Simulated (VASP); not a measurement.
Input:

```
CELL_PARAMETERS angstrom
      3.64257     0.00000     0.00000
     -1.82129     3.15456     0.00000
      0.00000     0.00000     5.87916
ATOMIC_POSITIONS crystal
  Y  0.33335 0.66609 0.25207
  Y  0.66665 0.33391 0.74793
```

Calculation: PBE GGA, VASP's PBE PAW potentials (set 64) (plane waves; VASP). Run with 300 eV cut-off, 6×6×3 Γ-centred mesh, Gaussian smearing of 0.10 eV, potentials Y_sv.

At this cut-off the stress carries a Pulay error, which pulls relaxed volumes low. Energy and stress use the plane-wave basis of the starting cell. The run has a spin-polarised start.

**Question.** The ions, cell shape and volume are relaxed. Give the cell that the relaxation ends in.

**Answer.** 
```
CELL_PARAMETERS angstrom
      3.62631    -0.00024     0.00000
     -1.81336     3.13993     0.00000
      0.00000     0.00000     5.68378
ATOMIC_POSITIONS crystal
  Y  0.33334 0.66637 0.24996
  Y  0.66666 0.33363 0.75004
```
Space group P6_3/mmc (194), at a tolerance of 0.03 Å. The cell ends with 0.00 μB, on the sites 0.00 0.00 μB.

**Question.** How do energy and volume change from the first to the last step?

**Answer.** The energy (σ→0) changes by -18.5 meV/atom and the volume by -4.2 %, in 11 ionic steps.

```csv
step,E(σ→0) (eV),max force (eV/Å),pressure (GPa),volume (Å³)
1,-12.8457,0.066,-1.53,67.56
2,-12.8814,0.058,0.16,64.45
3,-12.8814,0.058,0.18,64.43
4,-12.8825,0.039,0.02,64.66
5,-12.8826,0.022,-0.10,64.86
6,-12.8826,0.029,-0.05,64.78
7,-12.8826,0.030,-0.03,64.76
8,-12.8826,0.030,-0.04,64.77
9,-12.8827,0.018,0.00,64.70
10,-12.8828,0.005,0.04,64.63
11,-12.8828,0.003,-0.01,64.72
```

The structure comes from a computed database's Y entry; how it stands against other phases isn't given here. In the starting cell atoms are displaced from their ideal sites. This run relaxes it. In one ionic step the electronic loop stopped at its limit of 100 iterations without converging, so that step's energy and forces, and an energy change taken from it, may be off. Symmetry was kept, so distortions that lower it aren't found. The k-mesh is coarse (spacing up to 0.37 per Å, 2π included), so the numbers may not be converged in it. The run is one of a series of settings (EDIFFG = -0.01, IBRION = 2, ISIF = 3, NSW = 50 against the base run), some of them coarse on purpose.
